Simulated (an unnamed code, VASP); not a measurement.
# Te2W (2H-WTe2 3 layers, 2H (AA')) in two plane-wave programs, part 2 of 2

One calculation is typed for both programs; each brings its own data sets. How far apart do they land? Of the first pair: The structure shown is the start of the unnamed-code relaxation below; VASP solves that cell, so the two are compared at the walk's first step.

VASP 6.6.1 and the unnamed code.

So far: Set-up; the unnamed code: relaxation, PBE with D3(BJ); VASP: single point, PBE with D3(BJ), start cell, pair 1.

### Step 4. Side by side

Known differences besides the potentials themselves: the unnamed code cuts the interaction across the vacuum, VASP repeats the sheet with a dipole correction (LDIPOL); the data sets hold 138 valence electrons in the unnamed code (on its default PAW (the set named soft_2) files) and 54 in VASP; the cutoff is 420 eV in the unnamed code and 520 eV in VASP. Total energies have different zeros and are not compared.

Forces (eV/Å; atoms numbered as in POSCAR):

```tsv
atom	unnamed code x, y, z	VASP x, y, z
Te1	0.000, 0.000, 2.107	0.000, 0.000, 2.182
Te2	0.000, 0.000, -2.002	0.000, 0.000, -2.073
Te3	0.000, 0.000, 2.022	0.000, 0.000, 2.094
Te4	0.000, 0.000, -2.022	0.000, 0.000, -2.094
Te5	0.000, 0.000, 2.002	0.000, 0.000, 2.073
Te6	0.000, 0.000, -2.107	0.000, 0.000, -2.182
W7	0.000, 0.000, -0.021	0.000, 0.000, -0.022
W8	0.000, 0.000, 0.000	0.000, 0.000, 0.000
W9	0.000, 0.000, 0.021	0.000, 0.000, 0.022
```

The forces differ by 34 meV/Å r.m.s., which is 3.4 % of the r.m.s. force of 0.998 eV/Å (both taken over all components). Where the cell holds vacuum, a pressure given here is an average over it and none of the material.

### Step 5. Other set-ups

Further runs change the set-up of one program: the unnamed code's method, potentials or start, or VASP's data sets, cutoff or form of LDA. The table gives that difference for each run.

```tsv
run	r.m.s. force difference (meV/Å)
as above	34
VASP with the data sets Te_sv_GW and W	33
```

### Step 6. The unnamed code: relaxation, PBE with D3(BJ)

This run makes the geometry at which the two programs are then compared.

The structure compared here is the end of the unnamed-code relaxation.

This is the run of step 2 again, met here at its other cell.

### Step 7. VASP: single point, PBE with D3(BJ), relaxed cell, pair 2

The same cell, functional, mesh and smearing now go to VASP, with its own data sets.

The input, INCAR:

```
SYSTEM = Te2W
PREC = Accurate
ENCUT = 520
EDIFF = 1E-06
NELM = 120
ISMEAR = -1
SIGMA = 0.05
LREAL = .FALSE.
ALGO = Normal
GGA = PE
IVDW = 12
NBANDS = 36
LASPH = .TRUE.
LORBIT = 11
LWAVE = .FALSE.
LCHARG = .FALSE.
ISIF = 2
LDIPOL = .TRUE.
IDIPOL = 3
DIPOL = 0.5 0.5 0.5
LVHAR = .TRUE.
GGA_COMPAT = .FALSE.
EFERMI = MIDGAP
NELMDL = -8
KPAR = 2
```

The input, POSCAR:

```
Te2W
1.0
    3.5030423977      0.0000000000      0.0000000000
   -1.7515211988      3.0337237069      0.0000000000
    0.0000000000      0.0000000000     68.1508955337
Te W
6 3
Direct
    0.3333333333      0.6666666667      0.3724311691
    0.3333333333      0.6666666667      0.4260101974
    0.0000000000      0.0000000000      0.4732283754
    0.0000000000      0.0000000000      0.5267716246
    0.3333333333      0.6666666667      0.5739898026
    0.3333333333      0.6666666667      0.6275688309
    0.0000000000      0.0000000000      0.3992095063
    0.3333333333      0.6666666667      0.5000000000
    0.0000000000      0.0000000000      0.6007904937
```

The input, KPOINTS:

```
Automatic mesh
0
Gamma
12 12 1
0 0 0
```

Potentials, in the order of the species: Te and W (PBE family, release 64).

Command:

```
$ mpirun -np 2 vasp_std
```

Numbers of over 12 decimals in the logs are rounded to 6 here.

Log:

```text
[banner, memory and clock lines left out]
running    2 mpi-ranks, on    1 nodes
[...]
LDA part: xc-table for (Slater+PW92), standard interpolation
 [... a notice as in an earlier step ...]

 POSCAR, INCAR and KPOINTS ok, starting setup
[...]
entering main loop
       N       E                     dE             d eps       ncg     rms          rms(c)
DAV:   1     0.386744502093E+03    0.38674E+03   -0.16963E+04  1408   0.108E+03
DAV:   2    -0.748386999609E+01   -0.39423E+03   -0.37993E+03  2140   0.193E+02
DAV:   3    -0.579364714185E+02   -0.50453E+02   -0.49929E+02  1720   0.749E+01
DAV:   4    -0.603813153836E+02   -0.24448E+01   -0.24218E+01  2104   0.190E+01
[...]
DAV:  29    -0.583029031022E+02   -0.15666E-05   -0.87617E-09   784   0.353E-04    0.291E-04
DAV:  30    -0.583029048740E+02   -0.17718E-05   -0.26931E-08   880   0.332E-04    0.239E-04
DAV:  31    -0.583029050838E+02   -0.20982E-06   -0.33147E-09   792   0.191E-04
   1 F= -.62737713E+02 E0= -.62737707E+02  d E =-.116424E-04
```

Hardware: 2 MPI ranks of Intel Xeon 6975P-C (Granite Rapids), shared host.

Parts of OUTCAR (step 7):

```text
 Edisp (eV)   -4.43481

  Total      -0.67627    -0.67627    -0.83904    -0.00000    -0.00000     0.00000
  in kB      -1.49601    -1.49601    -1.85610    -0.00000    -0.00000     0.00000
  external pressure =       -1.62 kB  Pullay stress =        0.00 kB

 POSITION                                       TOTAL-FORCE (eV/Angst)
 -----------------------------------------------------------------------------------
     -0.00000      2.02248     25.38152         0.000000     -0.000000      0.071913
     -0.00000      2.02248     29.03298         0.000000     -0.000000     -0.067935
      0.00000      0.00000     32.25094        -0.000000      0.000000      0.068942
      0.00000      0.00000     35.89996        -0.000000      0.000000     -0.068942
     -0.00000      2.02248     39.11792         0.000000     -0.000000      0.067935
     -0.00000      2.02248     42.76938        -0.000000     -0.000000     -0.071913
      0.00000      0.00000     27.20649        -0.000000     -0.000000     -0.000792
     -0.00000      2.02248     34.07545        -0.000000     -0.000000      0.000000
      0.00000      0.00000     40.94441        -0.000000     -0.000000      0.000792
 -----------------------------------------------------------------------------------
    total drift:                                0.000000     -0.000000     -0.000000

  FREE ENERGIE OF THE ION-ELECTRON SYSTEM (eV)
  ---------------------------------------------------
  free  energy   TOTEN  =       -62.7377130338 eV

  energy  without entropy=      -62.7377013914  energy(sigma->0) =      -62.73770721

[... 1 part as in an earlier step ...]

[... 2 further parts left out ...]
[key lines of the parts left out:]
E-fermi :  -0.4550
```

### Step 8. Differences

What differs besides the data sets and the points named for the pairs above, as far as they apply: the data sets hold 138 valence electrons in the unnamed code (on its default PAW (the set named soft_2) files) and 54 in VASP. Total energies have different zeros and are not compared.

Both answers:

```tsv
quantity	unnamed code	VASP	difference
gap on the k mesh (eV)	0.939	0.935	+0.003
```

Forces (eV/Å; atoms numbered as in POSCAR):

```tsv
atom	unnamed code x, y, z	VASP x, y, z
Te1	0.000, 0.000, 0.001	0.000, 0.000, 0.072
Te2	0.000, 0.000, -0.001	0.000, 0.000, -0.068
Te3	0.000, 0.000, 0.002	0.000, 0.000, 0.069
Te4	0.000, 0.000, -0.002	0.000, 0.000, -0.069
Te5	0.000, 0.000, 0.001	0.000, 0.000, 0.068
Te6	0.000, 0.000, -0.001	0.000, 0.000, -0.072
W7	0.000, 0.000, 0.000	0.000, 0.000, -0.001
W8	0.000, 0.000, 0.000	0.000, 0.000, 0.000
W9	0.000, 0.000, 0.000	0.000, 0.000, 0.001
```

The forces differ by 32 meV/Å r.m.s., where the r.m.s. force is 0.001 eV/Å in the unnamed code and 0.033 eV/Å in VASP: the atoms lie near their places of rest in the unnamed code, so a percentage would say little (all taken over all components). A gap on the mesh is an upper bound, since the band edges may lie between its points; neither run holds spin-orbit coupling, which can move the band edges of a compound of W. Where the cell holds vacuum, a pressure given here is an average over it and none of the material.

### Step 9. Results

* r.m.s. force difference (single point, PBE with D3(BJ), start cell, pair 1): 3.4 % of the r.m.s. force
* r.m.s. force difference (single point, PBE with D3(BJ), relaxed cell, pair 2): 32 meV/Å

In words: The r.m.s. force difference is 32 meV/Å (single point, PBE with D3(BJ), relaxed cell, pair 2), beyond the 12 meV/Å picked in this series as the mark of a large difference. The data sets hold unlike numbers of valence electrons (138 in the unnamed code and 54 in VASP), so part of the differences may come from the potentials. For single point, PBE with D3(BJ), start cell, pair 1, no further run moves any of the tabulated differences by more than a quarter of its size. What causes the difference of the single point, PBE with D3(BJ), relaxed cell, pair 2 pair stays open here. How closely two codes agree says nothing of how well the functional describes the real material.

[Lines on the potential files, build, host, timing and source positions are cut from VASP's logs without a mark.]

[Logs are printed without paths, hosts, clocks, repeated set-up lines and the standing remarks that a program may print on its own settings, such as how far it seeks lower states.]

[Hosts, paths, dates, database ids (printed as entryN), source tags and the programs' standing remarks are cut or masked in the printed files.]

[VASP runs that did not converge can be left out without a line of their own.]
